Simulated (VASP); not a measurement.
Computed with LDA (Ceperley-Alder, Perdew-Zunger), VASP's LDA PAW potentials (set 64) (plane waves; VASP).

Input for VASP

POSCAR:
```
GaN
4.4935870
  0.0000000000   0.4999999492   0.4999999492
  0.4999999492   0.0000000000   0.4999999492
  0.4999999492   0.4999999492   0.0000000000
Ga N
1 1
direct
  0.0000000000   0.0000000000   0.0000000000
  0.2500000000   0.2500000000   0.2500000000
```

KPOINTS:
```
Regular mesh
0
G
10 10 10
0 0 0
```

### INCAR
```
LWAVE = .FALSE.
LEPSILON = .TRUE.
EDIFF = 1E-8   ! SCF stop (eV)
LMAXMIX = 4   ! l cut-off of mixed one-centre charges
NELM = 100   ! most electronic steps
SYSTEM = GaN
LCHARG = .FALSE.
PREC = Accurate
ENCUT = 520
LREAL = .FALSE.   ! projection in real space or not
SIGMA = 0.01   ! width (eV)
ALGO = Normal
LASPH = .TRUE.
ISMEAR = 0
```

POTCAR, in this order: Ga_d N (LDA.64 set). Program: vasp_std.

What VASP printed:

**OUTCAR**
```


 HEAD OF MICROSCOPIC STATIC DIELECTRIC TENSOR (INDEPENDENT PARTICLE, excluding Hartree and local field effects)
 ------------------------------------------------------
           6.153083    -0.000000     0.000000
           0.000000     6.153083     0.000000
          -0.000000     0.000000     6.153083
 ------------------------------------------------------

 MACROSCOPIC STATIC DIELECTRIC TENSOR (including local field effects in DFT)
 ------------------------------------------------------
           5.923838    -0.000000     0.000000
           0.000000     5.923838    -0.000000
           0.000000     0.000000     5.923838
 ------------------------------------------------------

 PIEZOELECTRIC TENSOR (including local field effects)  for field in x, y, z        (e  Angst)
          XX          YY          ZZ          XY          YZ          ZX
  --------------------------------------------------------------------------------
  x     0.00000     0.00000     0.00000     0.00000    -1.44126     0.00000
  y     0.00000     0.00000     0.00000     0.00000     0.00000    -1.44126
  z     0.00000     0.00000     0.00000    -1.44126     0.00000     0.00000

 PIEZOELECTRIC TENSOR (including local field effects)  for field in x, y, z        (C/m^2)
          XX          YY          ZZ          XY          YZ          ZX
  --------------------------------------------------------------------------------
  x     0.00000     0.00000     0.00000     0.00000    -1.01797     0.00000
  y     0.00000     0.00000     0.00000     0.00000     0.00000    -1.01797
  z     0.00000     0.00000     0.00000    -1.01797     0.00000     0.00000

 BORN EFFECTIVE CHARGES (including local field effects) (in |e|, cummulative output)
 ---------------------------------------------------------------------------------
 ion    1
    1     2.63872     0.00000     0.00000
    2    -0.00000     2.63872    -0.00000
    3     0.00000    -0.00000     2.63872
 ion    2
    1    -2.63872    -0.00000    -0.00000
    2     0.00000    -2.63872     0.00000
    3    -0.00000     0.00000    -2.63872
```
(Selected blocks of OUTCAR.)

File OUTCAR:
```
 val. band max:        5.1298375248   @ k =   0.0000   0.0000   0.0000

 cond. band min:       6.9356604849   @ k =   0.0000   0.0000   0.0000


 Fermi energy:         5.2183340232

 k-point     1 :       0.0000    0.0000    0.0000
  band No.  band energies     occupation
      1     -10.7506      2.00000
      2      -8.4317      2.00000
      3      -8.4317      2.00000
      4      -8.4317      2.00000
      5      -8.1046      2.00000
      6      -8.1046      2.00000
      7       5.1298      2.00000
      8       5.1298      2.00000
      9       5.1298      2.00000
     10       6.9357      0.00000
     11      15.2960      0.00000
     12      15.2960      0.00000
     13      15.2960      0.00000

 k-point     2 :       0.1000    0.0000    0.0000
  band No.  band energies     occupation
      1     -10.6372      2.00000
      2      -8.4178      2.00000
      3      -8.4178      2.00000
      4      -8.3916      2.00000
      5      -8.1060      2.00000
      6      -8.1060      2.00000
      7       4.0425      2.00000
      8       5.0204      2.00000
      9       5.0204      2.00000
     10       7.7655      0.00000
     11      14.7986      0.00000
     12      15.4622      0.00000
     13      15.4622      0.00000

 k-point     3 :       0.2000    0.0000    0.0000
  band No.  band energies     occupation
      1     -10.3551      2.00000
      2      -8.3854      2.00000
      3      -8.3854      2.00000
      4      -8.2189      2.00000
      5      -8.1049      2.00000
      6      -8.1049      2.00000
      7       2.2137      2.00000
      8       4.7516      2.00000
      9       4.7516      2.00000
     10       8.8178      0.00000
     11      14.0302      0.00000
     12      15.7326      0.00000
     13      15.7326      0.00000

 k-point     4 :       0.3000    0.0000    0.0000
  band No.  band energies     occupation
      1     -10.0682      2.00000
      2      -8.3569      2.00000
      3      -8.3569      2.00000
...
```

The dielectric response may not be converged in the k-mesh; for small gaps it tends to come out too large.

The compound is GaN in the zinc blende structure, a metastable form; wurtzite is the usual one. This cell is one point of a volume scan, at 1.02 of the reference volume.
